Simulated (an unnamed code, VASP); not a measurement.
# Cross-check of BP between VASP and the unnamed code, part 2 of 2

Wanted: the spread between two codes on one cell, functional and k mesh. The cell is generated by rule, not measured, and may not be a known phase. Of the first pair: The structure shown is the start of the unnamed-code relaxation below; VASP solves that cell, so the two are compared at the walk's first step.

VASP 6.6.1 and the unnamed code.

So far: The starting structure; the unnamed code: relaxation, r2SCAN; VASP: single point, r2SCAN, start cell, pair 1.

## 3. VASP: single point, r2SCAN, start cell, pair 1 (continued)

Level of this step: r2SCAN; plane waves and PAW (B, P); invented cell (VASP).

Numbers of over 12 decimals in the logs are rounded to 6 here.

From OUTCAR (step 3):

```text
ion  position               nearest neighbor table
   1  0.000  0.000  0.000-   6 1.94   6 1.94   6 1.94   4 1.99
   2  0.333  0.667  0.333-   4 1.94   4 1.94   4 1.94   5 1.99
   3  0.667  0.333  0.667-   5 1.94   5 1.94   5 1.94   6 1.99
   4  0.000  0.000  0.250-   2 1.94   2 1.94   2 1.94   1 1.99
   5  0.333  0.667  0.583-   3 1.94   3 1.94   3 1.94   2 1.99
   6  0.667  0.333  0.917-   1 1.94   1 1.94   1 1.94   3 1.99

  LATTYP: Found a hexagonal cell.
 ALAT       =     3.1640000000
 C/A-ratio  =     2.5196848925

 Subroutine GETGRP returns: Found  6 space group operations
 (whereof  6 operations were pure point group operations)

The static configuration has the point symmetry C_3v.

 Found     35 irreducible k-points:

   k-points           NKPTS =     35   k-points in BZ     NKDIM =     35   number of bands    NBANDS=     18

   dimension x,y,z NGX =    24 NGY =   24 NGZ =   56
   dimension x,y,z NGXF=    48 NGYF=   48 NGZF=  112

   ENCUT  =  460.0 eV  33.81 Ry    5.81 a.u.   5.53  5.53 13.94*2*pi/ulx,y,z

   NELECT =      24.0000    total number of electrons

 k-points in reciprocal lattice and weights: Automatic mesh
   0.00000000  0.00000000  0.00000000       0.004
   0.12500000  0.00000000  0.00000000       0.023
   0.25000000  0.00000000  0.00000000       0.023
   0.37500000  0.00000000  0.00000000       0.023
   0.50000000  0.00000000  0.00000000       0.012
   0.12500000  0.12500000  0.00000000       0.023
   0.25000000  0.12500000  0.00000000       0.047
   0.37500000  0.12500000  0.00000000       0.047
   0.25000000  0.25000000  0.00000000       0.023
[...]
0.25000000  0.25000000  0.50000000       0.023
   0.37500000  0.25000000  0.50000000       0.023

 average (electrostatic) potential at core
       1 -25.8752       2 -25.8754       3 -25.8753       4 -84.1573       5 -84.1573
       6 -84.1573

 E-fermi :   8.2918

 k-point     1 :       0.0000    0.0000    0.0000
  band No.  band energies     occupation
    ...
      8       6.1631      2.00000
      9       6.1631      2.00000
     10       7.4878      2.00000
     11       7.5888      2.00000
     12       7.5888      2.00000
     13      10.7722      0.00000
     14      11.4221      0.00000
     15      11.4221      0.00000
     16      12.2682      0.00000
     17      12.2682      0.00000
    ...

 k-point     2 :       0.1250    0.0000    0.0000
  band No.  band energies     occupation
    ...
      8       5.2740      2.00000
      9       5.9427      2.00000
     10       6.1819      2.00000
     11       6.9108      2.00000
     12       7.2081      2.00000
     13      11.0763      0.00000
     14      11.5553      0.00000
     15      11.8895      0.00000
     16      12.3197      0.00000
     17      12.5071      0.00000
    ...

 k-point     3 :       0.2500    0.0000    0.0000
  band No.  band energies     occupation
    ...
      8       3.1824      2.00000
      9       4.2539      2.00000
     10       5.5504      2.00000
     11       5.8565      2.00000
     12       6.3814      2.00000
     13      10.2817      0.00000
     14      11.3784      0.00000
     15      11.8748      0.00000
     16      12.5627      0.00000
     17      12.8568      0.00000
    ...

  Total        2.6277385      2.6277377     -2.6731770      0.0000000      0.0000000      0.0000000
  in kB       60.9125094     60.9124927    -61.9658007      0.0000000      0.0000000      0.0000000
  external PRESSURE =      19.9530671 kB  Pullay stress =       0.0000000 kB

  energy-cutoff  :      460.00
  volume of cell :       69.12
      direct lattice vectors                 reciprocal lattice vectors
     3.164000000  0.000000000  0.000000000     0.316055626  0.182474826  0.000000000
    -1.582000000  2.740104000  0.000000000     0.000000000  0.364949652  0.000000000
     0.000000000  0.000000000  7.972283000     0.000000000  0.000000000  0.125434584

 POSITION                                       TOTAL-FORCE (eV/Angst)
 -----------------------------------------------------------------------------------
      0.00000      0.00000      0.00000        -0.000000      0.000000      0.205560
     -0.00000      1.82674      2.65743         0.000000      0.000000      0.205560
      1.58200      0.91337      5.31486         0.000000     -0.000000      0.205560
      0.00000      0.00000      1.99307         0.000000     -0.000000     -0.205560
     -0.00000      1.82674      4.65050         0.000000      0.000000     -0.205560
      1.58200      0.91337      7.30793        -0.000000     -0.000000     -0.205560
 -----------------------------------------------------------------------------------
    total drift:                                0.000000      0.000010     -0.000116

  FREE ENERGIE OF THE ION-ELECTRON SYSTEM (eV)
  ---------------------------------------------------
  free  energy   TOTEN  =       -51.8734489415 eV

  energy  without entropy=      -51.8734489415  energy(sigma->0) =      -51.87344894

 total charge
# of ion       s       p       d       tot
------------------------------------------
    1        0.682   1.288   0.000   1.970
    2        0.682   1.288   0.000   1.970
    3        0.682   1.288   0.000   1.970
    4        0.986   1.597   0.000   2.583
    5        0.986   1.597   0.000   2.583
    6        0.986   1.597   0.000   2.583
--------------------------------------------------
tot          5.005   8.654   0.000  13.658

[... 3 further parts left out ...]
```

The run ends at a pressure of 2.00 GPa, with forces up to 0.21 eV/Å.

## 4. Differences

Known differences besides the potentials themselves: VASP keeps PBE cores, the unnamed code makes them for the functional; fixed occupations in the unnamed code, narrow Gaussian smearing in VASP; the cutoff is 500 eV in the unnamed code and 460 eV in VASP. Total energies have different zeros and are not compared.

Forces (eV/Å; atoms numbered as in POSCAR):

```tsv
atom	unnamed code x, y, z	VASP x, y, z
B1	0.000, 0.000, 0.210	0.000, 0.000, 0.206
B2	0.000, 0.000, 0.210	0.000, 0.000, 0.206
B3	0.000, 0.000, 0.210	0.000, 0.000, 0.206
P4	0.000, 0.000, -0.210	0.000, 0.000, -0.206
P5	0.000, 0.000, -0.210	0.000, 0.000, -0.206
P6	0.000, 0.000, -0.210	0.000, 0.000, -0.206
```

The forces differ by 2.6 meV/Å r.m.s., which is 2.1 % of the r.m.s. force of 0.119 eV/Å (both taken over all components).

## 5. The unnamed code: relaxation, r2SCAN

This run makes the geometry at which the two programs are then compared. The cell compared in this pair holds 68.28 Å³, against 69.12 Å³ for the pair before.

The structure compared here is the end of the unnamed-code relaxation.

This is the run of step 2 again, met here at its other cell.

## 6. VASP: single point, r2SCAN, cell relaxed in part, pair 2

The same cell, functional and mesh now go to VASP, with its own data sets.

INCAR

```
SYSTEM = BP
PREC = Accurate
ENCUT = 550
EDIFF = 1E-06
NELM = 120
ISMEAR = 0
SIGMA = 0.01
LREAL = .FALSE.
ALGO = Normal
METAGGA = R2SCAN
LASPH = .TRUE.
NBANDS = 18
LORBIT = 11
LWAVE = .FALSE.
LCHARG = .FALSE.
ISIF = 2
GGA_COMPAT = .FALSE.
EFERMI = MIDGAP
LMIXTAU = .TRUE.
KPAR = 2
```

POSCAR

```
BP
1.0
    3.1640000000      0.0000000000      0.0000000000
   -1.5820000000      2.7401043776      0.0000000000
    0.0000000000      0.0000000000      7.8762262908
B P
3 3
Direct
    0.0000000000      0.0000000000      0.0004386218
    0.3333333333      0.6666666667      0.3337719551
    0.6666666667      0.3333333333      0.6671052884
    0.0000000000      0.0000000000      0.2495613782
    0.3333333333      0.6666666667      0.5828947116
    0.6666666667      0.3333333333      0.9162280449
```

KPOINTS

```
Automatic mesh
0
Gamma
8 8 4
0 0 0
```

The projector-augmented-wave data sets are B and P (PBE family, release 64).

On the command line:

```sh
$ mpirun -np 2 vasp_std
```

What it wrote:

```text
[banner, memory and clock lines left out]
running    2 mpi-ranks, on    1 nodes
[...]
[... a notice as in an earlier step ...]

 LDA part: xc-table for (None), standard interpolation
 POSCAR, INCAR and KPOINTS ok, starting setup
[...]
entering main loop
       N       E                     dE             d eps       ncg     rms          rms(c)
DAV:   1     0.553379178084E+02    0.55338E+02   -0.11859E+04  1260   0.129E+03
DAV:   2    -0.532920318984E+02   -0.10863E+03   -0.10511E+03  1662   0.205E+02
DAV:   3    -0.575773147668E+02   -0.42853E+01   -0.42664E+01  1684   0.409E+01
DAV:   4    -0.576117235464E+02   -0.34409E-01   -0.34364E-01  1816   0.395E+00
[...]
DAV:  16    -0.518997146624E+02   -0.17317E-05   -0.37834E-07   994   0.515E-03    0.693E-03
DAV:  17    -0.518997164635E+02   -0.18012E-05   -0.33155E-07   718   0.594E-03    0.472E-03
DAV:  18    -0.518997173068E+02   -0.84325E-06   -0.31497E-07   702   0.559E-03
   1 F= -.51899717E+02 E0= -.51899717E+02  d E =0.000000E+00
```

Hardware: 2 MPI ranks of AMD EPYC 9R45 (Zen 5), shared host.

OUTCAR, selected parts (step 6):

```text
  Total        2.6538672      2.6538672     -0.2327069      0.0000000      0.0000000      0.0000000
  in kB       62.2684426     62.2684426     -5.4600673      0.0000000      0.0000000      0.0000000
  external PRESSURE =      39.6922727 kB  Pullay stress =       0.0000000 kB

 POSITION                                       TOTAL-FORCE (eV/Angst)
 -----------------------------------------------------------------------------------
      0.00000      0.00000      0.00345         0.000000      0.000000     -0.002434
     -0.00000      1.82674      2.62886        -0.000000     -0.000000     -0.002434
      1.58200      0.91337      5.25427        -0.000000      0.000000     -0.002434
      0.00000      0.00000      1.96560         0.000000      0.000000      0.002434
     -0.00000      1.82674      4.59101         0.000000      0.000000      0.002434
      1.58200      0.91337      7.21642         0.000000      0.000000      0.002434
 -----------------------------------------------------------------------------------
    total drift:                                0.000000      0.000000     -0.000127

  FREE ENERGIE OF THE ION-ELECTRON SYSTEM (eV)
  ---------------------------------------------------
  free  energy   TOTEN  =       -51.8997173068 eV

  energy  without entropy=      -51.8997173068  energy(sigma->0) =      -51.89971731

[... 1 part as in an earlier step ...]

[... 2 further parts left out ...]
[key lines of the parts left out:]
E-fermi :   8.4482
```

The run ends at a pressure of 3.97 GPa, with forces up to 0.0024 eV/Å.

## 7. Comparison

What differs besides the data sets and the points named for the pairs above, as far as they apply: the cutoff is 500 eV in the unnamed code and 550 eV in VASP; the unnamed code's pressure holds a Pulay correction, VASP's none. Total energies have different zeros and are not compared.

Compared:

```tsv
quantity	unnamed code	VASP	difference
pressure (GPa)	4.50	3.97	+0.53
gap on the k mesh (eV)	1.358	1.387	-0.029
```

The largest component of a force difference here is 2 meV/Å. A gap on the mesh is an upper bound, since the band edges may lie between its points.

## 8. Outcome

```
r.m.s. force difference (single point, r2SCAN, start cell, pair 1)                   : 2.6 meV/Å
difference in gap on the k mesh (single point, r2SCAN, cell relaxed in part, pair 2) : -0.029 eV
difference in pressure (single point, r2SCAN, cell relaxed in part, pair 2)          : 0.53 GPa
```

The difference in pressure is 0.53 GPa (single point, r2SCAN, cell relaxed in part, pair 2), within the 1 GPa picked in this series as the mark of a large difference. How closely two codes agree says nothing of how well the functional describes the real material.

[Lines on the potential files, build, host, timing and source positions are cut from VASP's logs without a mark.]

[Logs are printed without paths, hosts, clocks, repeated set-up lines and the standing remarks that a program may print on its own settings, such as how far it seeks lower states.]

[Hosts, paths, dates, database ids (printed as entryN), source tags and the programs' standing remarks are cut or masked in the printed files.]

[VASP runs that did not converge can be left out without a line of their own.]
